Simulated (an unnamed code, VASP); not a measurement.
## AlOs with different potentials

System: AlOs (CsCl type, first atom moved by 0.06 Å along [111]), 2 atoms in the cell.

```
CELL_PARAMETERS angstrom
3.02000 0.00000 0.00000
0.00000 3.02000 0.00000
0.00000 0.00000 3.02000
ATOMIC_POSITIONS crystal
Os 0.01147 0.01147 0.01147
Al 0.50000 0.50000 0.50000
```

All runs use HSE06; k-mesh 4×4×4 Γ-centred; Fermi–Dirac smearing of 0.1 eV; no spin polarisation; no spin–orbit coupling. Exact exchange at q = 0 is regularized (HFRCUT = 0 in VASP). VASP pressures are printed at a fixed basis; the unnamed code's pressures include its basis correction. The all-electron reference is a plane-wave run on PAW datasets generated for this crystal and functional, not LAPW.

| run | pressure (GPa) | Fx on Os1 (eV/Å) |
| --- | --- | --- |
| unnamed code with JTH PAW, 600 eV | -9.09 | -0.280 |
| unnamed-code PAW hard set, 700 eV | -9.23 | -0.276 |
| VASP, Os_pv/Al, 312 eV | -9.90 | -0.276 |
| unnamed-code PAW soft set 1, 420 eV | -9.26 | -0.276 |
| unnamed code hand-made PAW, 900 eV | -8.93 | -0.276 |

Problem. What does the all-electron calculation give for these quantities?

Solution. Unnamed-code all-electron PAW datasets made for this crystal, inner shells by Dirac's equation, 310 eV: pressure -9.12 GPa, Fx on Os1 -0.276 eV/Å. All forces:

| atom | Fx (eV/Å) | Fy (eV/Å) | Fz (eV/Å) |
| --- | --- | --- | --- |
| Os1 | -0.276 | -0.276 | -0.276 |
| Al2 | 0.276 | 0.276 | 0.276 |

The k-mesh is coarse, so these values belong to this mesh and can lie far from the converged ones. Potentials made with PBE were used with another functional (at least in: the unnamed code with JTH PAW, 600 eV; unnamed-code PAW hard set, 700 eV; VASP, Os_pv/Al, 312 eV).
